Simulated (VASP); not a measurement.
# Rb2CoF6 in VASP: single point with r2SCAN+U

Aim: the single point of Rb2CoF6 with r2SCAN+U.

All numbers are computed with VASP 6.6.1; they aren't measurements. Logs are shortened: lines on timing, memory, paths and dates and some standing lists are left out, and cuts for length are marked.

## Step 1: The slab as given

The cell holds a slab with vacuum, 9 atoms: a = 6.096 Å, b = 6.234 Å, c = 14.599 Å, α = 90.00°, β = 90.00°, γ = 89.89°.

The cell was built by a generator and needn't be a form met in nature.

## Step 2: Single point, r2SCAN+U

File POSCAR:

```
Rb2CoF6
1.0
   -6.0955450000      0.0000000000      0.0000000000
   -0.0118750000      6.2339000000      0.0000000000
    0.0000000000      0.0000000000    -14.5987010000
F Rb Co
6 2 1
Direct
    0.5891880000      0.0089110000      0.8727530000
    0.5714440000      0.4318950000      0.8483510000
    0.9338110000      0.4350790000      0.8666050000
    0.0061310000      0.0291200000      0.8803990000
    0.7734510000      0.2604990000      0.7389090000
    0.7460810000      0.2110330000      0.9784500000
    0.2689910000      0.2340110000      0.7205190000
    0.7643090000      0.7385660000      0.7195170000
    0.7912360000      0.1975470000      0.8374080000
```

File INCAR.step1:

```
ALGO     = Normal         # electronic algorithm
EDIFF    = 1E-4           # SCF threshold, eV
ENCUT    = 520            # plane-wave cutoff, eV
GGA      = PE             # functional
ISMEAR   = -1             # smearing method
LASPH    = True           # aspherical terms in the spheres
LCHARG   = False          # write CHGCAR
LDAU     = True           # DFT+U
LDAUJ    = 0 0 0        
LDAUL    = -1 -1 2        # shell
LDAUTYPE = 2            
LDAUU    = 0 0 6.19       # U, eV
LMAXMIX  = 4              # l up to which the mixer works
LREAL    = False          # projectors in reciprocal space
LWAVE    = True           # write WAVECAR
NBANDS   = 44             # bands
NELM     = 150            # most SCF steps
PREC     = Accurate       # precision mode
SIGMA    = 0.1            # smearing width, eV
```

File INCAR.step2:

```
ALGO     = Normal         # electronic algorithm
EDIFF    = 1E-6           # SCF threshold, eV
ENCUT    = 520            # plane-wave cutoff, eV
ISIF     = 2              # what is computed and relaxed
ISMEAR   = -1             # smearing method
ISTART   = 1            
LASPH    = True           # aspherical terms in the spheres
LCHARG   = False          # write CHGCAR
LDAU     = True           # DFT+U
LDAUJ    = 0 0 0        
LDAUL    = -1 -1 2        # shell
LDAUPRINT= 1            
LDAUTYPE = 2            
LDAUU    = 0 0 6.19       # U, eV
LMAXMIX  = 4              # l up to which the mixer works
LMIXTAU  = True         
LREAL    = False          # projectors in reciprocal space
LWAVE    = False          # write WAVECAR
METAGGA  = R2SCAN         # meta-GGA
NBANDS   = 44             # bands
NELM     = 150            # most SCF steps
PREC     = Accurate       # precision mode
SIGMA    = 0.1            # smearing width, eV
```

File KPOINTS:

```
Automatic mesh
0
Gamma
  3 3 1
  0.5 0.5 0
```

Potentials or basis: VASP PAW PBE potentials, release 64 (F, Rb_sv, Co).

On the command line:

```sh
cat potpaw_PBE.64/F/POTCAR potpaw_PBE.64/Rb_sv/POTCAR potpaw_PBE.64/Co/POTCAR > POTCAR
cp INCAR.step1 INCAR
mpirun -np 1 vasp_std > vasp.out
cp INCAR.step2 INCAR
mpirun -np 1 vasp_std > vasp.out
```

OUTCAR:

```text
EDIFF = 1E-6
   ENCUT = 520
   ISIF = 2
   ISMEAR = -1
   ISTART = 1
   LASPH = True
   LREAL = False
   METAGGA = R2SCAN
   NELM = 150
   PREC = Accurate

 ion  position               nearest neighbor table
   1  0.589  0.009  0.873-   9 1.78   8 3.00   7 3.27
   2  0.571  0.432  0.848-   9 1.99   7 2.90   8 2.93
   3  0.934  0.435  0.867-   9 1.77   8 3.04   7 3.21
   4  0.006  0.029  0.880-   9 1.79   7 3.11   8 3.31
   5  0.773  0.260  0.739-   9 1.49   8 2.99   7 3.04   7 3.09   8 3.27
   6  0.746  0.211  0.978-   9 2.08
   7  0.269  0.234  0.721-   2 2.90   5 3.04   5 3.09   4 3.11   3 3.21   1 3.27   9 3.38   9 3.62
                             8 4.32   8 4.36   8 4.36   8 4.40
   8  0.764  0.739  0.720-   2 2.93   5 2.99   1 3.00   3 3.04   5 3.27   4 3.31   9 3.34   9 3.79
                             7 4.32   7 4.36   7 4.36   7 4.40
   9  0.791  0.198  0.837-   5 1.49   3 1.77   1 1.78   4 1.79   2 1.99   6 2.08   8 3.34   7 3.38
                             7 3.62   8 3.79

  LATTYP: Found a simple monoclinic cell.
 ALAT       =     6.0955450000
 B/A-ratio  =     2.3949787919
 C/A-ratio  =     1.0226995798
 COS(beta)  =    -0.0019049036

  Lattice vectors:

 A1 = (  -6.0955450000,   0.0000000000,   0.0000000000)
 A2 = (   0.0000000000,   0.0000000000, -14.5987010000)
 A3 = (   0.0118750000,  -6.2339000000,   0.0000000000)

Analysis of symmetry for initial positions (statically):
=====================================================================
 Subroutine PRICEL returns:
 Original cell was already a primitive cell.

 Routine SETGRP: Setting up the symmetry group for a
 simple monoclinic supercell.

 Subroutine GETGRP returns: Found  1 space group operations
 (whereof  1 operations were pure point group operations)
 out of a pool of  4 trial point group operations.

The static configuration has the point symmetry C_1 .

Analysis of symmetry for dynamics (positions and initial velocities):
[... 163 lines left out ...]
  0.0313 -0.0568  0.4083  0.0560 -0.0051
 -0.0389  0.0077  0.0560  1.0170 -0.0029
 -0.1165 -0.0269 -0.0051 -0.0029  0.9787

 occupancies and eigenvectors

  o =  0.3241  v =  0.9167  0.0467 -0.3529  0.0802  0.1627  0.0000  0.0000  0.0000  0.0000  0.0000      0.0000  0.0000  0.0000  0.0000  0.0000  0.0000  0.0000  0.0000  0.0000  0.0000
  o =  0.3241  v =  0.0000  0.0000  0.0000  0.0000  0.0000  0.9167  0.0467 -0.3529  0.0802  0.1627      0.0000  0.0000  0.0000  0.0000  0.0000  0.0000  0.0000  0.0000  0.0000  0.0000
  o =  0.4080  v =  0.3412  0.1217  0.9261 -0.0646  0.0834  0.0000  0.0000  0.0000  0.0000  0.0000      0.0000  0.0000  0.0000  0.0000  0.0000  0.0000  0.0000  0.0000  0.0000  0.0000
  o =  0.4080  v =  0.0000  0.0000  0.0000  0.0000  0.0000  0.3412  0.1217  0.9261 -0.0646  0.0834      0.0000  0.0000  0.0000  0.0000  0.0000  0.0000  0.0000  0.0000  0.0000  0.0000
  o =  0.9910  v =  0.1899 -0.4704  0.0789  0.1604 -0.8430  0.0000  0.0000  0.0000  0.0000  0.0000      0.0000  0.0000  0.0000  0.0000  0.0000  0.0000  0.0000  0.0000  0.0000  0.0000
  o =  0.9910  v =  0.0000  0.0000  0.0000  0.0000  0.0000  0.1899 -0.4704  0.0789  0.1604 -0.8430      0.0000  0.0000  0.0000  0.0000  0.0000  0.0000  0.0000  0.0000  0.0000  0.0000
  o =  1.0231  v = -0.0805 -0.3234  0.1026  0.8741  0.3383  0.0000  0.0000  0.0000  0.0000  0.0000      0.0000  0.0000  0.0000  0.0000  0.0000  0.0000  0.0000  0.0000  0.0000  0.0000
  o =  1.0231  v =  0.0000  0.0000  0.0000  0.0000  0.0000 -0.0805 -0.3234  0.1026  0.8741  0.3383      0.0000  0.0000  0.0000  0.0000  0.0000  0.0000  0.0000  0.0000  0.0000  0.0000
  o =  1.0317  v =  0.0000  0.0000  0.0000  0.0000  0.0000  0.0259 -0.8106  0.0319 -0.4468  0.3762      0.0000  0.0000  0.0000  0.0000  0.0000  0.0000  0.0000  0.0000  0.0000  0.0000
  o =  1.0317  v =  0.0259 -0.8106  0.0319 -0.4468  0.3762  0.0000  0.0000  0.0000  0.0000  0.0000      0.0000  0.0000  0.0000  0.0000  0.0000  0.0000  0.0000  0.0000  0.0000  0.0000

 number of electron      68.9999998 magnetization

 Free energy of the ion-electron system (eV)
  ---------------------------------------------------
  ext. energy  EPLUGINS =         0.00000000
  ---------------------------------------------------
  free energy    TOTEN  =       -69.61907170 eV

  energy without entropy =      -69.36364958  energy(sigma->0) =      -69.49136064

 E-fermi :  -4.3574     XC(G=0):  -3.0100

 val. band max:       -4.4292726241   @ k =  -0.1667   0.1667   0.0000
 cond. band min:      -1.9435544126   @ k =   0.1667   0.1667   0.0000
 fundamental gap:      2.4857182115
 Fermi energy:        -4.3573502498

 k-point     1 :       0.1667    0.1667    0.0000
  band No.  band energies     occupation
      1     -32.3476      2.00000
      2     -32.3252      2.00000
      3     -30.0071      2.00000
      4     -26.6757      2.00000
      5     -26.2991      2.00000
      6     -25.9998      2.00000
[... 224 lines left out ...]
     43       1.6391      0.00000
     44       2.1278      0.00000

------------------------ aborting loop because EDIFF is reached ----------------------------------------

  FORCE on cell =-STRESS in cart. coord.  units (eV):
  Direction    XX          YY          ZZ          XY          YZ          ZX
  --------------------------------------------------------------------------------------
  -------------------------------------------------------------------------------------
  Total        5.6619198      3.4570587     10.4490111     -1.7036776      3.1774777      1.0808624
  in kB       16.3526337      9.9846018     30.1786069     -4.9205246      9.1771221      3.1217234
  external PRESSURE =      18.8386141 kB  Pullay stress =       0.0000000 kB

 VOLUME and BASIS-vectors are now :
 -----------------------------------------------------------------------------
  energy-cutoff  :      520.00
  volume of cell :      554.74
      direct lattice vectors                 reciprocal lattice vectors
    -6.095545000  0.000000000  0.000000000    -0.164054240 -0.000312508  0.000000000
    -0.011875000  6.233900000  0.000000000     0.000000000  0.160413224  0.000000000
     0.000000000  0.000000000-14.598701000     0.000000000  0.000000000 -0.068499245

 POSITION                                       TOTAL-FORCE (eV/Angst)
 -----------------------------------------------------------------------------------
     -3.59153      0.05555    -12.74106         0.826151     -1.360843      2.066100
     -3.48839      2.69239    -12.38482         1.075995     -0.544133      1.244184
     -5.69725      2.71224    -12.65131        -2.196377      0.640956      1.252185
     -0.03772      0.18153    -12.85268        -0.719983     -0.646206      2.228316
     -4.71770      1.62392    -10.78711         0.118963      1.940370     15.528145
     -4.55028      1.31556    -14.28410        -0.158055      0.039217      0.504918
     -1.64243      1.45880    -10.51864        -0.177037      0.138261     -1.769518
     -4.66765      4.60415    -10.50401         0.057741     -0.400987     -1.800779
     -4.82536      1.23149    -12.22507         1.172602      0.193366    -19.253552
 -----------------------------------------------------------------------------------
    total drift:                                0.000070      0.000888      0.002166

  FREE ENERGIE OF THE ION-ELECTRON SYSTEM (eV)
  ---------------------------------------------------
  free  energy   TOTEN  =       -69.6190716959 eV

  energy  without entropy=      -69.3636495768  energy(sigma->0) =      -69.49136064
```

OUTCAR.step1:

```text
EDIFF = 1E-4
   ENCUT = 520
   GGA = PE
   ISMEAR = -1
   LASPH = True
   LREAL = False
[... 471 lines left out ...]
     -1.64243      1.45880    -10.51864        -0.170191      0.130111     -1.610374
     -4.66765      4.60415    -10.50401         0.055171     -0.365073     -1.627803
     -4.82536      1.23149    -12.22507         1.127918      0.013133    -18.524414
 -----------------------------------------------------------------------------------
    total drift:                               -0.004298     -0.000965      0.005365

  FREE ENERGIE OF THE ION-ELECTRON SYSTEM (eV)
  ---------------------------------------------------
  free  energy   TOTEN  =       -28.2093691107 eV

  energy  without entropy=      -27.9505665956  energy(sigma->0) =      -28.07996785
```

OSZICAR.step1:

```text
N       E                     dE             d eps       ncg     rms          rms(c)
DAV:   1     0.744367579850E+03    0.74437E+03   -0.27636E+04   448   0.123E+03
DAV:   2     0.987944732969E+02   -0.64557E+03   -0.61604E+03   604   0.315E+02
DAV:   3    -0.338847865299E+02   -0.13268E+03   -0.13156E+03   496   0.156E+02
[... 22 lines left out ...]
DAV:  26    -0.282088062026E+02   -0.51567E-03   -0.25444E-04   392   0.202E-01    0.615E-02
DAV:  27    -0.282090235474E+02   -0.21734E-03   -0.10606E-04   344   0.647E-02    0.606E-02
DAV:  28    -0.282091756722E+02   -0.15212E-03   -0.45527E-05   324   0.688E-02    0.637E-02
DAV:  29    -0.282092968995E+02   -0.12123E-03   -0.45037E-05   332   0.621E-02    0.277E-02
DAV:  30    -0.282093691107E+02   -0.72211E-04   -0.40225E-05   352   0.587E-02
   1 F= -.28209369E+02 E0= -.28079968E+02  d E =-.258803E+00
```

It took 12 min on 1 thread of AMD EPYC 9R45 (Zen 5), shared host; peak memory 0.63 GiB.

What came out:

| Quantity | Value |
| --- | --- |
| Free energy | -69.6191 eV |
| Largest force | 19.290 eV/Å |
| Band gap on the k mesh | none (metal or under the smearing width) |

Forces in eV/Å, atoms in the order of the input:
```
F     0.826  -1.361   2.066
F     1.076  -0.544   1.244
F    -2.196   0.641   1.252
F    -0.720  -0.646   2.228
F     0.119   1.940  15.528
F    -0.158   0.039   0.505
Rb   -0.177   0.138  -1.770
Rb    0.058  -0.401  -1.801
Co    1.173   0.193 -19.254
```

Eigenvalues of the final occupation matrices:
| site | spin | trace | eigenvalues |
| --- | --- | --- | --- |
| site 9 d | 1 | 3.78 | 0.32 0.41 0.99 1.02 1.03 |
| site 9 d | 2 | 3.78 | 0.32 0.41 0.99 1.02 1.03 |

Caveat: the PAW data sets were made with another functional, which shifts forces and pressure a little; an odd number of electrons without spin polarisation forces a metal; a magnetic or distorted state may lie lower; the run has no spin polarisation; U without spin polarisation on a metal has little footing.
